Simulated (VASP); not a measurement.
Consider the following.

```
CELL_PARAMETERS angstrom
      2.85372     0.00000     0.00000
      0.00000     2.85372     0.00000
      0.00000     0.00000    27.05458
ATOMIC_POSITIONS crystal
  Al 0.50000 0.00000 0.31354
  Al 0.00000 0.50000 0.38812
  Al 0.50000 0.00000 0.46271
  Al 0.00000 0.50000 0.53729
  Al 0.50000 0.00000 0.61188
  Al 0.00000 0.50000 0.68646
```

These are PBE GGA, VASP's PBE PAW potentials (set 64) (plane waves; VASP 6.6.1) values and carry that method's errors. Run with PREC = Normal, EDIFF = 1E-5, 400 eV cut-off, 10×10×1 Γ-centred mesh, first-order Methfessel-Paxton smearing of 0.10 eV, potentials Al.

Question: The ions are relaxed. Predict the relaxed structure.

Answer: 
```
CELL_PARAMETERS angstrom
      2.85372     0.00000     0.00000
      0.00000     2.85372     0.00000
      0.00000     0.00000    27.05458
ATOMIC_POSITIONS crystal
  Al 0.50000 0.00000 0.30956
  Al 0.00000 0.50000 0.38517
  Al 0.50000 0.00000 0.46166
  Al 0.00000 0.50000 0.53834
  Al 0.50000 0.00000 0.61483
  Al 0.00000 0.50000 0.69044
```

Question: How much energy does the relaxation gain?

Answer: The energy (σ→0) changes by -3.9 meV/atom, in 11 ionic steps.

The cell is a thin slab with vacuum, built from Al (fcc): (100) face.
